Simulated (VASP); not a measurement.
A convergence study with VASP on C (graphite): one setting is varied, all else stays as given below, so the limit is that of these other settings.

```
CELL_PARAMETERS angstrom
      1.23000    -2.13042     0.00000
      1.23000     2.13042     0.00000
      0.00000     0.00000     6.71000
ATOMIC_POSITIONS crystal
  C  0.00000 0.00000 0.25000
  C  0.00000 0.00000 0.75000
  C  0.33333 0.66667 0.25000
  C  0.66667 0.33333 0.75000
```

Calculation: PBEsol GGA, VASP's PBE PAW potentials (set 64) (plane waves; VASP). The tightest run used: 700 eV cut-off, 24×24×8 Γ-centred mesh, tetrahedra with Blöchl corrections, potentials C.

The settings run are 4×4×1 mesh; 5×5×2 mesh; 7×7×2 mesh; 8×8×2 mesh; 9×9×3 mesh; 10×10×3 mesh; 11×11×3 mesh; 12×12×4 mesh; 13×13×4 mesh; 14×14×4 mesh; 15×15×5 mesh; 16×16×5 mesh; 17×17×5 mesh; 18×18×6 mesh; 19×19×6 mesh; 20×20×6 mesh; 21×21×7 mesh; 22×22×7 mesh; 23×23×7 mesh; 24×24×8 mesh. From which on does the stress (every component) stay within 0.2 GPa of the tightest run?

From 10×10×3 mesh on: it is off by 0.16 there and by no more than 0.2 in any finer run, while 9×9×3 mesh is off by 0.23.
```json
[
 {"setting": "4×4×1 mesh", "E (eV/atom)": "-9.6386", "pressure (GPa)": "0.47", "irreducible k-points": "4", "difference judged (GPa)": "3.40"},
 {"setting": "5×5×2 mesh", "E (eV/atom)": "-9.6396", "pressure (GPa)": "0.17", "irreducible k-points": "10", "difference judged (GPa)": "0.64"},
 {"setting": "7×7×2 mesh", "E (eV/atom)": "-9.6542", "pressure (GPa)": "0.02", "irreducible k-points": "16", "difference judged (GPa)": "0.28"},
 {"setting": "8×8×2 mesh", "E (eV/atom)": "-9.6496", "pressure (GPa)": "0.07", "irreducible k-points": "20", "difference judged (GPa)": "0.14"},
 {"setting": "9×9×3 mesh", "E (eV/atom)": "-9.6444", "pressure (GPa)": "0.12", "irreducible k-points": "24", "difference judged (GPa)": "0.23"},
 {"setting": "10×10×3 mesh", "E (eV/atom)": "-9.6506", "pressure (GPa)": "0.07", "irreducible k-points": "28", "difference judged (GPa)": "0.16"},
 {"setting": "11×11×3 mesh", "E (eV/atom)": "-9.6498", "pressure (GPa)": "0.06", "irreducible k-points": "32", "difference judged (GPa)": "0.07"},
 {"setting": "12×12×4 mesh", "E (eV/atom)": "-9.6472", "pressure (GPa)": "0.10", "irreducible k-points": "57", "difference judged (GPa)": "0.07"},
 {"setting": "13×13×4 mesh", "E (eV/atom)": "-9.6496", "pressure (GPa)": "0.08", "irreducible k-points": "63", "difference judged (GPa)": "0.10"},
 {"setting": "14×14×4 mesh", "E (eV/atom)": "-9.6496", "pressure (GPa)": "0.07", "irreducible k-points": "72", "difference judged (GPa)": "0.03"},
 {"setting": "15×15×5 mesh", "E (eV/atom)": "-9.6484", "pressure (GPa)": "0.08", "irreducible k-points": "81", "difference judged (GPa)": "0.04"},
 {"setting": "16×16×5 mesh", "E (eV/atom)": "-9.6493", "pressure (GPa)": "0.08", "irreducible k-points": "90", "difference judged (GPa)": "0.07"},
 {"setting": "17×17×5 mesh", "E (eV/atom)": "-9.6494", "pressure (GPa)": "0.07", "irreducible k-points": "99", "difference judged (GPa)": "0.01"},
 {"setting": "18×18×6 mesh", "E (eV/atom)": "-9.6487", "pressure (GPa)": "0.08", "irreducible k-points": "148", "difference judged (GPa)": "0.02"},
 {"setting": "19×19×6 mesh", "E (eV/atom)": "-9.6492", "pressure (GPa)": "0.08", "irreducible k-points": "160", "difference judged (GPa)": "0.05"},
 {"setting": "20×20×6 mesh", "E (eV/atom)": "-9.6493", "pressure (GPa)": "0.07", "irreducible k-points": "176", "difference judged (GPa)": "0.01"},
 {"setting": "21×21×7 mesh", "E (eV/atom)": "-9.6489", "pressure (GPa)": "0.08", "irreducible k-points": "192", "difference judged (GPa)": "0.00"},
 {"setting": "22×22×7 mesh", "E (eV/atom)": "-9.6491", "pressure (GPa)": "0.08", "irreducible k-points": "208", "difference judged (GPa)": "0.04"},
 {"setting": "23×23×7 mesh", "E (eV/atom)": "-9.6493", "pressure (GPa)": "0.07", "irreducible k-points": "224", "difference judged (GPa)": "0.01"},
 {"setting": "24×24×8 mesh", "E (eV/atom)": "-9.6490", "pressure (GPa)": "0.08", "irreducible k-points": "305", "difference judged (GPa)": "0.00"}
]
```

The compound is C in the graphite structure. The cell was not relaxed at this level.
